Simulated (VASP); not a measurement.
## VASP 6.6.1 run: LaN

INCAR

```
GGA = AM
LREAL = .FALSE.
ISIF = 2
ISMEAR = -1
NBANDS = 15
LASPH = .TRUE.
ENCUT = 520
LCHARG = .FALSE.
IBRION = -1
NELM = 91
NSW = 0
LWAVE = .FALSE.
SIGMA = 0.02
PREC = Accurate
EDIFF = 1E-7
NELMDL = -12
```

KPOINTS

```
KPOINTS created by Atomic Simulation Environment
0
Gamma
8 8 8
0 0 0
```

POSCAR

```
La N
 1.0000000000000000
    -0.0000000000000000    2.8023844609347810    2.8023844609347810
     2.8023844609347810    0.0000000000000000    2.8023844609347810
     2.8023844609347810    2.8023844609347810    0.0000000000000000
 La  N
   1   1
Cartesian
  0.0000000000000000  0.0000000000000000 -0.0000000000000000
  1.4011922304673903  1.4011922304673903  1.4011922304673903
```

The recommended PBE PAW datasets give the neutral cell 16 valence electrons.

Command

```
mpirun -np 1 vasp_std
```

OSZICAR

```
N       E                     dE             d eps       ncg     rms          rms(c)
DAV:   1     0.141543879635E+03    0.14154E+03   -0.59784E+03   886   0.150E+03
DAV:   2     0.470990302708E+01   -0.13683E+03   -0.11993E+03  1075   0.225E+02
DAV:   3    -0.185603813878E+02   -0.23270E+02   -0.21930E+02  1344   0.115E+02
DAV:   4    -0.193141054385E+02   -0.75372E+00   -0.74919E+00  1433   0.198E+01
DAV:   5    -0.193603602975E+02   -0.46255E-01   -0.46246E-01  1215   0.471E+00
DAV:   6    -0.193640733440E+02   -0.37130E-02   -0.37130E-02  1474   0.121E+00
DAV:   7    -0.193642015620E+02   -0.12822E-03   -0.12822E-03  1278   0.252E-01
DAV:   8    -0.193642077458E+02   -0.61838E-05   -0.61837E-05  1449   0.594E-02
DAV:   9    -0.193642083980E+02   -0.65221E-06   -0.65216E-06  1309   0.158E-02
DAV:  10    -0.193642084256E+02   -0.27585E-07   -0.27657E-07  1155   0.345E-03
...
DAV:  15    -0.160745518030E+02    0.18265E-01   -0.33773E-01  1532   0.486E+00    0.863E-01
DAV:  16    -0.160670836216E+02    0.74682E-02   -0.55681E-02  1597   0.186E+00    0.400E-01
DAV:  17    -0.160689581751E+02   -0.18746E-02   -0.49244E-03  1493   0.763E-01    0.787E-02
DAV:  18    -0.160691702562E+02   -0.21208E-03   -0.83183E-04  1572   0.190E-01    0.554E-02
DAV:  19    -0.160692433654E+02   -0.73109E-04   -0.15443E-04  1004   0.831E-02    0.123E-02
DAV:  20    -0.160692511932E+02   -0.78278E-05   -0.27060E-05  1554   0.436E-02    0.108E-02
DAV:  21    -0.160692515697E+02   -0.37647E-06   -0.18534E-06  1470   0.107E-02    0.671E-03
DAV:  22    -0.160692519133E+02   -0.34360E-06   -0.19994E-06  1233   0.954E-03    0.187E-03
DAV:  23    -0.160692519864E+02   -0.73145E-07   -0.98691E-07  1684   0.765E-03
   1 F= -.16069252E+02 E0= -.16069252E+02  d E =-.287032E-12
```

From OUTCAR

```
k-points           NKPTS =     29   k-points in BZ     NKDIM =     29   number of bands    NBANDS=     15

   NELECT =      16.0000    total number of electrons

   dimension x,y,z NGX =    30 NGY =   30 NGZ =   30
   dimension x,y,z NGXF=    60 NGYF=   60 NGZF=   60

  energy-cutoff  :      520.00
  volume of cell :       44.02
      direct lattice vectors                 reciprocal lattice vectors
     0.000000000  2.802384461  2.802384461    -0.178419488  0.178419488  0.178419488
     2.802384461  0.000000000  2.802384461     0.178419488 -0.178419488  0.178419488
     2.802384461  2.802384461  0.000000000     0.178419488  0.178419488 -0.178419488

 k-points in reciprocal lattice and weights: KPOINTS created by Atomic Simulation Env
   0.00000000  0.00000000  0.00000000       0.002
   0.12500000  0.00000000  0.00000000       0.016
   0.25000000  0.00000000  0.00000000       0.016
   0.37500000  0.00000000  0.00000000       0.016
   0.50000000  0.00000000  0.00000000       0.008
   0.12500000  0.12500000  0.00000000       0.012
   0.25000000  0.12500000  0.00000000       0.047
   0.37500000  0.12500000  0.00000000       0.047
   ...

 E-fermi :   6.4863

 k-point     1 :       0.0000    0.0000    0.0000
  band No.  band energies     occupation
      1     -24.8746      2.00000
      2      -8.2090      2.00000
      3      -8.2090      2.00000
      4      -8.2090      2.00000
      5      -5.4822      2.00000
      6       4.0394      2.00000
      7       4.0394      2.00000
      8       4.0394      2.00000
      9       7.1738      0.00000
     10       9.8538      0.00000
     11       9.8538      0.00000
     12       9.8538      0.00000
     13      10.4420      0.00000
     14      10.4420      0.00000
     15      10.4420      0.00000

 k-point     2 :       0.1250    0.0000    0.0000
  band No.  band energies     occupation
      1     -24.8544      2.00000
      2      -8.5726      2.00000
      3      -8.2351      2.00000
      4      -8.2351      2.00000
      5      -5.1839      2.00000
      6       4.0109      2.00000
      7       4.1424      2.00000
      8       4.1424      2.00000
      9       7.6581      0.00000
     10       9.7900      0.00000
     11       9.7900      0.00000
     12       9.8111      0.00000
     13      10.3724      0.00000
     14      10.3724      0.00000
     15      10.4443      0.00000

 k-point     3 :       0.2500    0.0000    0.0000
  band No.  band energies     occupation
      1     -24.8048      2.00000
      2      -9.2405      2.00000
      3      -8.2971      2.00000
      4      -8.2971      2.00000
      5      -4.7099      2.00000
      6       4.2610      2.00000
      7       4.3699      2.00000
      8       4.3699      2.00000
      9       8.4126      0.00000
     10       9.6901      0.00000
     11       9.6901      0.00000
     12       9.7863      0.00000
     13      10.3056      0.00000
     14      10.3056      0.00000
     15      10.4498      0.00000

 ...

  Total       -0.7048430     -0.7048430     -0.7048430      0.0000000      0.0000000      0.0000000
  in kB      -25.6560532    -25.6560532    -25.6560532      0.0000000      0.0000000      0.0000000
  external PRESSURE =     -25.6560532 kB  Pullay stress =       0.0000000 kB

 POSITION                                       TOTAL-FORCE (eV/Angst)
 -----------------------------------------------------------------------------------
      0.00000      0.00000      0.00000         0.000000     -0.000000      0.000000
      1.40119      1.40119      1.40119        -0.000000      0.000000     -0.000000
 -----------------------------------------------------------------------------------
    total drift:                                0.000000      0.000000      0.000000

  FREE ENERGIE OF THE ION-ELECTRON SYSTEM (eV)
  ---------------------------------------------------
  free  energy   TOTEN  =       -16.0692519864 eV

  energy  without entropy=      -16.0692519864  energy(sigma->0) =      -16.06925199
```

It converged. Results: gap between bands v and c on the k mesh 1.18 eV; least direct gap on the k mesh 2.26 eV; pressure -2.6 GPa. Band v is the last that the valence electrons fill when counted band by band, and c is the next.

On sound settings PBE gives a gap of 1.20 eV on its mesh and a pressure of 0.2 GPa for the intended cell.

The run took about 52 s on one core of a shared host (Intel Xeon Platinum 8488C) and held 0.18 GiB at most.
